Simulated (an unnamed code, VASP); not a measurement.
# Ta (Sigma17 (530)[001] symmetric tilt boundary in Ta): VASP beside the unnamed code

Aim: how closely do two programs agree when they are given the same cell, functional and k mesh? The cell is taken from a series of runs on this material, whose earlier steps may have relaxed, scaled, displaced or heated it; both programs get it as it stands.

Method: plane waves, with VASP 6.6.1 beside it; PBE, in the unnamed code.

### Step 1. The starting structure

The cell holds 72 atoms: 72 Ta. Its edges and angles: a = 6.640 Å, b = 9.821 Å, c = 21.127 Å, α = 90.0°, β = 90.0°, γ = 99.7°. It derives from Ta. Two grains of Ta, one the mirror image of the other in the boundary plane, two boundaries a cell; of 6 trial joints (lateral shifts, openings, close atoms taken out) the lowest after a short relaxation with the MACE-MP-0b2 potential was kept (shift [0.5, 0.5] of the surface cell, opening 1.01 A, one of each pair under 2.02 A removed), then its atoms and the cell's length along the normal were relaxed with that potential. Lattice constants are starting values near those of PBE. The structure's axis is c.

### Step 2. VASP: single point, PBE

With cell and atoms fixed, the geometry can't cause a difference; cores, projectors, grids and the points listed under the comparison can.

Lines of VASP's logs that name or quote its potential files are left out.

Input file INCAR:

```
SYSTEM = Ta
PREC = Accurate
ENCUT = 400
EDIFF = 1E-06
NELM = 120
ISMEAR = -1
SIGMA = 0.1
LREAL = Auto
ALGO = Normal
GGA = PE
NBANDS = 464
LASPH = .TRUE.
LORBIT = 11
LWAVE = .FALSE.
LCHARG = .FALSE.
ISIF = 2
GGA_COMPAT = .FALSE.
KPAR = 4
```

Input file POSCAR:

```
Ta
1.0
    6.6400000000      0.0000000000      0.0000000000
   -1.6600000000      9.6793800000      0.0000000000
    0.0000000000      0.0000000000     21.1272500000
Ta
72
Direct
    0.1493500000      0.7672600000      0.0049000000
    0.3316600000      0.5205950000      0.0071100000
    0.0874150000      0.2909900000      0.0586400000
    0.2786900000      0.0540400000      0.0728225000
    0.4498500000      0.8244700000      0.1096300000
    0.1393700000      0.5862600000      0.1272600000
    0.3387200000      0.3552100000      0.1608400000
    0.0304850000      0.1165300000      0.1851800000
    0.2209300000      0.8837600000      0.2144900000
    0.4114400000      0.6456500000      0.2383500000
    0.1018850000      0.4128800000      0.2676600000
    0.2936500000      0.1742000000      0.2920000000
    0.4930000000      0.9431500000      0.3255800000
    0.1825200000      0.7049400000      0.3432100000
    0.3536800000      0.4753700000      0.3800175000
    0.0449550000      0.2384200000      0.3942000000
    0.3007100000      0.0088150000      0.4457300000
    0.4830200000      0.7621500000      0.4479400000
    0.3993500000      0.2672600000      0.9479400000
    0.5816600000      0.0205950000      0.9457300000
    0.3374150000      0.7909900000      0.8942000000
    0.5286900000      0.5540400000      0.8800175000
    0.6998500000      0.3244700000      0.8432100000
    0.3893700000      0.0862600000      0.8255800000
    0.5887200000      0.8552100000      0.7920000000
    0.2804850000      0.6165300000      0.7676600000
    0.4709300000      0.3837600000      0.7383500000
    0.6614400000      0.1456500000      0.7144900000
    0.3518850000      0.9128800000      0.6851800000
    0.5436500000      0.6742000000      0.6608400000
    0.7430000000      0.4431500000      0.6272600000
    0.4325200000      0.2049400000      0.6096300000
    0.6036800000      0.9753700000      0.5728225000
    0.2949550000      0.7384200000      0.5586400000
    0.5507100000      0.5088150000      0.5071100000
    0.7330200000      0.2621500000      0.5049000000
    0.6493500000      0.7672600000      0.0049000000
    0.8316600000      0.5205950000      0.0071100000
    0.5874150000      0.2909900000      0.0586400000
    0.7786900000      0.0540400000      0.0728225000
    0.9498500000      0.8244700000      0.1096300000
    0.6393700000      0.5862600000      0.1272600000
    0.8387200000      0.3552100000      0.1608400000
    0.5304850000      0.1165300000      0.1851800000
    0.7209300000      0.8837600000      0.2144900000
    0.9114400000      0.6456500000      0.2383500000
    0.6018850000      0.4128800000      0.2676600000
    0.7936500000      0.1742000000      0.2920000000
    0.9930000000      0.9431500000      0.3255800000
    0.6825200000      0.7049400000      0.3432100000
    0.8536800000      0.4753700000      0.3800175000
    0.5449550000      0.2384200000      0.3942000000
    0.8007100000      0.0088150000      0.4457300000
    0.9830200000      0.7621500000      0.4479400000
    0.8993500000      0.2672600000      0.9479400000
    0.0816600000      0.0205950000      0.9457300000
    0.8374150000      0.7909900000      0.8942000000
    0.0286900000      0.5540400000      0.8800175000
    0.1998500000      0.3244700000      0.8432100000
    0.8893700000      0.0862600000      0.8255800000
    0.0887200000      0.8552100000      0.7920000000
    0.7804850000      0.6165300000      0.7676600000
    0.9709300000      0.3837600000      0.7383500000
    0.1614400000      0.1456500000      0.7144900000
    0.8518850000      0.9128800000      0.6851800000
    0.0436500000      0.6742000000      0.6608400000
    0.2430000000      0.4431500000      0.6272600000
    0.9325200000      0.2049400000      0.6096300000
    0.1036800000      0.9753700000      0.5728225000
    0.7949550000      0.7384200000      0.5586400000
    0.0507100000      0.5088150000      0.5071100000
    0.2330200000      0.2621500000      0.5049000000
```

Input file KPOINTS:

```
Automatic mesh
0
Gamma
4 2 1
0 0 0
```

Potentials, in the order of the species: Ta_pv (PBE family, release 64).

Launch:

```sh
$ mpirun -np 8 vasp_std
```

Numbers of over 12 decimals in the logs are rounded to 6 here.

What it wrote:

```text
[banner, memory and clock lines left out]
running    8 mpi-ranks, on    1 nodes
[...]
|                                                                             |
|           W    W    AA    RRRRR   N    N  II  N    N   GGGG   !!!           |
|           W    W   A  A   R    R  NN   N  II  NN   N  G    G  !!!           |
|           W    W  A    A  R    R  N N  N  II  N N  N  G       !!!           |
|           W WW W  AAAAAA  RRRRR   N  N N  II  N  N N  G  GGG   !            |
|           WW  WW  A    A  R   R   N   NN  II  N   NN  G    G                |
|           W    W  A    A  R    R  N    N  II  N    N   GGGG   !!!           |
|                                                                             |
|     For optimal performance we recommend to set                             |
|       NCORE = 2 up to number-of-cores-per-socket                            |
|     NCORE specifies how many cores store one orbital (NPAR=cpu/NCORE).      |
|     This setting can greatly improve the performance of VASP for DFT.       |
|     The default, NCORE=1 might be grossly inefficient on modern             |
|     multi-core architectures or massively parallel machines. Do your        |
|     Unfortunately you need to use the default for GW and RPA                |
|     calculations (for HF NCORE is supported but not extensively tested      |
|     yet).                                                                   |
|                                                                             |

 LDA part: xc-table for (Slater+PW92), standard interpolation
 POSCAR, INCAR and KPOINTS ok, starting setup
[...]
entering main loop
       N       E                     dE             d eps       ncg     rms          rms(c)
DAV:   1     0.805173845576E+04    0.80517E+04   -0.37776E+05  5616   0.148E+03
DAV:   2    -0.327389882761E+03   -0.83791E+04   -0.81617E+04  5696   0.492E+02
DAV:   3    -0.847412928057E+03   -0.52002E+03   -0.48350E+03  7064   0.101E+02
DAV:   4    -0.876035146573E+03   -0.28622E+02   -0.26665E+02  6640   0.178E+01
[...]
DAV:  19    -0.840383623054E+03    0.47225E-05   -0.18356E-05  6280   0.848E-03    0.950E-03
DAV:  20    -0.840383618738E+03    0.43162E-05   -0.22377E-06  3608   0.383E-03    0.325E-03
DAV:  21    -0.840383619490E+03   -0.75184E-06   -0.74773E-07  3208   0.205E-03
   1 F= -.84038362E+03 E0= -.83892162E+03  d E =-.292400E+01
```

OUTCAR, selected parts (step 2):

```text
 POSITION                                       TOTAL-FORCE (eV/Angst)
 -----------------------------------------------------------------------------------
     -0.28197      7.42660      0.10352        -0.113945      0.084569     -0.189568
      1.33803      5.03904      0.15021         0.080502      0.358711     -0.056588
      0.09739      2.81660      1.23890         0.115322     -0.116954     -0.215906
      1.76080      0.52307      1.53854         0.029161      0.010640     -0.204000
      1.61838      7.98036      2.31618        -0.044010     -0.080178     -0.228117
     -0.04777      5.67463      2.68865        -0.087981     -0.047183     -0.029615
      1.65945      3.43821      3.39811        -0.006822     -0.114026      0.050767
      0.00898      1.12794      3.91234         0.081769      0.016366     -0.065757
     -0.00007      8.55425      4.53158         0.053164     -0.087681      0.104457
      1.66018      6.24949      5.03568        -0.053164      0.087681     -0.104457
     -0.00886      3.99642      5.65492        -0.081769     -0.016366      0.065757
      1.66066      1.68615      6.16916         0.006822      0.114026     -0.050767
      1.70789      9.12911      6.87861         0.087981      0.047183      0.029615
      0.04173      6.82338      7.25108         0.044010      0.080178      0.228117
[...]
-----------------------------------------------------------------------------------
    total drift:                               -0.000003     -0.000071      0.000025

  FREE ENERGIE OF THE ION-ELECTRON SYSTEM (eV)
  ---------------------------------------------------
  free  energy   TOTEN  =      -840.3836194900 eV

  energy  without entropy=     -837.4596187461  energy(sigma->0) =     -838.92161912
```

The run ends at a pressure of -2.20 GPa, with forces up to 0.37 eV/Å.

(Continued in part 2 of 2.)

[Lines on the potential files, build, host, timing and source positions are cut from VASP's logs without a mark.]

[Logs are printed without paths, hosts, clocks, repeated set-up lines and the standing remarks that a program may print on its own settings, such as how far it seeks lower states.]

[Hosts, paths, dates, database ids (printed as entryN), source tags and the programs' standing remarks are cut or masked in the printed files.]

[VASP runs that did not converge can be left out without a line of their own.]
